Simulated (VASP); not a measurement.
Calculation: PBE GGA, VASP's PBE PAW potentials (set 64) (plane waves; VASP).

Input for VASP

KPOINTS:
```
Automatic mesh
0
Gamma
9 9 9
0 0 0
```

**INCAR**
```
ENCUT = 400   # plane-wave cut-off (eV)
ISMEAR = 1   # Methfessel-Paxton
ISIF = 2
LASPH = .True.   # aspherical one-centre terms
NELM = 100
LWAVE = .False.
GGA = PE   # PBE
LCHARG = .False.
PREC = Accurate
SIGMA = 0.1
ALGO = Normal
LREAL = .False.
SYSTEM = Bi
EDIFF = 1E-6   # SCF stop (eV)
LMAXMIX = 4
```

**POSCAR**
```
Bi
1
    4.0758750000    -2.2930430000     0.0000000000
    4.0758750000     2.2930430000     0.0000000000
    2.8602970000     0.0000000000     3.6283500000
Bi
2
Direct
  0.2340000000   0.2340000000   0.2340000000
  0.7717770000   0.7717770000   0.7660000000
```

POTCAR, in this order: Bi_d (PBE.64 set). Program: vasp_std.

Output of the run:

File OUTCAR:
```
 ion  position               nearest neighbor table
   1  0.234  0.234  0.234-   2 2.96   2 3.03   2 3.03   2 3.49   2 3.51   2 3.51
   2  0.772  0.772  0.766-   1 2.96   1 3.03   1 3.03   1 3.49   1 3.51   1 3.51
  LATTYP: Found a base centered monoclinic cell.
 ALAT       =     7.6531179519
 B/A-ratio  =     0.5992441288
 C/A-ratio  =     0.6037012994
 COS(beta)  =    -0.5479811665
 Subroutine PRICEL returns:
 Original cell was already a primitive cell.
 Subroutine GETGRP returns: Found  4 space group operations
The static configuration has the point symmetry C_1h.
 The point group associated with its full space group is C_2h.
The dynamic configuration has the point symmetry C_1h.
 Subroutine INISYM returns: Found  4 space group operations
 Subroutine IBZKPT returns following result:
 Found    205 irreducible k-points:

 Following reciprocal coordinates:
            Coordinates               Weight
  0.000000  0.000000  0.000000      1.000000
  0.111111  0.000000 -0.000000      4.000000
  0.222222  0.000000 -0.000000      4.000000
  0.333333  0.000000  0.000000      4.000000
  0.444444  0.000000 -0.000000      4.000000
...
```

File OSZICAR:
```
       N       E                     dE             d eps       ncg     rms          rms(c)
DAV:   1     0.274923796811E+03    0.27492E+03   -0.14698E+04  7830   0.163E+03
DAV:   2     0.142332195733E+02   -0.26069E+03   -0.25692E+03  7856   0.424E+02
DAV:   3    -0.696227438854E+01   -0.21195E+02   -0.20898E+02  9037   0.147E+02
DAV:   4    -0.765187046331E+01   -0.68960E+00   -0.68862E+00  8726   0.293E+01
DAV:   5    -0.768635733527E+01   -0.34487E-01   -0.34485E-01 10639   0.569E+00    0.113E+00
DAV:   6    -0.768185065602E+01    0.45067E-02   -0.17137E-02  9725   0.150E+00    0.672E-01
DAV:   7    -0.768042966637E+01    0.14210E-02   -0.12141E-02  9315   0.139E+00    0.110E-01
DAV:   8    -0.768063368821E+01   -0.20402E-03   -0.12678E-03  8419   0.452E-01    0.242E-02
DAV:   9    -0.768065730398E+01   -0.23616E-04   -0.57769E-05 10175   0.643E-02    0.769E-03
DAV:  10    -0.768065516401E+01    0.21400E-05   -0.63890E-06  7122   0.293E-02    0.221E-03
DAV:  11    -0.768065555890E+01   -0.39488E-06   -0.88515E-07  5040   0.922E-03
   1 F= -.76806556E+01 E0= -.76807070E+01  d E =0.154222E-03
```

### OUTCAR
```
------------------------ aborting loop because EDIFF is reached ----------------------------------------
  FORCE on cell =-STRESS in cart. coord.  units (eV):
  Direction    XX          YY          ZZ          XY          YZ          ZX
  --------------------------------------------------------------------------------------
  Total        2.2827356      1.3115651      2.1259207      0.0000000      0.0000000     -0.5837726
  in kB       53.9254734     30.9833377     50.2210064      0.0000000      0.0000000    -13.7905641
  external PRESSURE =      45.0432725 kB  Pullay stress =       0.0000000 kB
  volume of cell :       67.82
      direct lattice vectors                 reciprocal lattice vectors
     4.075875000 -2.293043000  0.000000000     0.122673046 -0.218050861 -0.096705484
     4.075875000  2.293043000  0.000000000     0.122673046  0.218050861 -0.096705484
     2.860297000  0.000000000  3.628350000     0.000000000  0.000000000  0.275607370
 POSITION                                       TOTAL-FORCE (eV/Angst)
 -----------------------------------------------------------------------------------
      2.57682      0.00000      0.84903         0.659694      0.000000      0.021111
      8.48232      0.00000      2.77932        -0.659694      0.000000     -0.021111
 -----------------------------------------------------------------------------------
    total drift:                                0.000029      0.000000      0.000005
  FREE ENERGIE OF THE ION-ELECTRON SYSTEM (eV)
  ---------------------------------------------------
  free  energy   TOTEN  =        -7.6806555589 eV

  energy  without entropy=       -7.6808097805  energy(sigma->0) =       -7.68070697
```
(Selected blocks of OUTCAR.)

The compound is Bi in the a7 structure. The cell was not relaxed at this level.
